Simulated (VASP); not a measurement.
VASP runs on ZnCu2SnS4 (space group I-4) share one base input (PBE GGA, plane waves, VASP's PBE PAW potentials (set 64)) and change the settings named in each case.

### KPOINTS
```
Automatic mesh
0
Gamma
4 4 4
0 0 0
```

File POSCAR:
```
ZnCu2SnS4
1
   -2.7415540000     2.7415540000     5.4736230000
    2.7415540000    -2.7415540000     5.4736230000
    2.7415540000     2.7415540000    -5.4736230000
Cu Zn Sn S
2 1 1 4
Direct
  0.0000000000   0.0000000000   0.0000000000
  0.7500000000   0.2500000000   0.5000000000
  0.2500000000   0.7500000000   0.5000000000
  0.5000000000   0.5000000000   0.0000000000
  0.3716100000   0.8844100000   0.9996000000
  0.1155900000   0.1151900000   0.4872000000
  0.8848100000   0.3720100000   0.0004000000
  0.6279900000   0.6283900000   0.5128000000
```

INCAR:
```
LCHARG = .False.
ALGO = Normal   ! blocked Davidson
NELM = 100   ! most electronic steps
SYSTEM = ZnCu2SnS4
SIGMA = 0.1
LWAVE = .False.
EDIFF = 1E-6   ! SCF stop (eV)
PREC = Accurate
LMAXMIX = 4   ! l cut-off of mixed one-centre charges
LREAL = .False.   ! projection in real space or not
GGA = PE   ! PBE
ENCUT = 300   ! plane-wave cut-off (eV)
ISIF = 2   ! forces and stress, cell fixed
ISMEAR = -1
LASPH = .True.
```

POTCAR, in this order: Cu Zn Sn_d S (PBE.64 set). Program: vasp_std.

```tsv
change	E(σ→0) (eV/atom)	pressure (GPa)	largest force (eV/Å)	gap on the mesh (eV)	−TS (eV)
base run	-4.0656	-0.44	0.485	0.00	-0.0107
GGA removed, POTCAR Cu Zn Sn_d S (LDA.64 set)	-4.7597	[?]	[?]	0.00	[?]
GGA_COMPAT = .FALSE., LNONCOLLINEAR = .TRUE., LSORBIT = .TRUE., MAGMOM = 0.0 0.0 0.0 0.0 0.0 0.0 0.0 0.0 0.0 0.0 0.0 0.0 0.0 0.0 0.0 0.0 0.0 0.0 0.0 0.0 0.0 0.0 0.0 0.0, program vasp_ncl	-4.0736	-0.46	0.484	0.00	-0.0108
KPOINTS 6×6×6 Γ-centred mesh	-4.0664	-0.45	0.485	0.00	-0.0053
LDAU = .TRUE., LDAUJ = 0 0 0 0, LDAUL = 2 -1 -1 -1, LDAUTYPE = 2, LDAUU = 5.0 0 0 0	-3.6997	[?]	[?]	[?]	[?]
```

Question: Some entries are withheld; supply them.

Answer: 
- LDAU = .TRUE., LDAUJ = 0 0 0 0, LDAUL = 2 -1 -1 -1, LDAUTYPE = 2, LDAUU = 5.0 0 0 0, pressure (GPa): -0.15
- LDAU = .TRUE., LDAUJ = 0 0 0 0, LDAUL = 2 -1 -1 -1, LDAUTYPE = 2, LDAUU = 5.0 0 0 0, largest force (eV/Å): 0.287
- LDAU = .TRUE., LDAUJ = 0 0 0 0, LDAUL = 2 -1 -1 -1, LDAUTYPE = 2, LDAUU = 5.0 0 0 0, gap on the mesh (eV): 0.66
- LDAU = .TRUE., LDAUJ = 0 0 0 0, LDAUL = 2 -1 -1 -1, LDAUTYPE = 2, LDAUU = 5.0 0 0 0, −TS (eV): -0.0024
- GGA removed, POTCAR Cu Zn Sn_d S (LDA.64 set), pressure (GPa): -6.30
- GGA removed, POTCAR Cu Zn Sn_d S (LDA.64 set), largest force (eV/Å): 0.554
- GGA removed, POTCAR Cu Zn Sn_d S (LDA.64 set), −TS (eV): -0.0120

Energies of different potentials or functionals have different zeros.  Unless said otherwise, spin-orbit coupling is left out, though it shifts the bands of the heavy elements here. At 300 eV the pressure can carry a Pulay error. −TS isn't converged with the k-mesh: under PBE it halves from the 4×4×4 to the 6×6×6 mesh, so the LDA and +U values hold for the 4×4×4 mesh only. The gap of 0.00 eV in the base run and on the 6×6×6 mesh comes from the smearing, which partly fills the lowest conduction band at Γ, and doesn't show a metal: in both runs the highest valence level at Γ lies at 4.58 eV and the next band at 4.80 eV. With the same smearing, the 0.00 eV of the LDA and spin-orbit runs doesn't show a metal either.

Left out are runs that ran out of time, are held back, or changed the cell or the kind of run, fixed moments of cells without a moment, rows past the twelfth, gaps on odd meshes, pressures of charged cells and columns that move by less than the noise.

The structure comes from a measured ZnCu2SnS4 entry of the Crystallography Open Database, whose conditions weren't checked. The cell was not relaxed at this level, forces remain on its atoms, its lattice was scaled by up to 2.5 %.
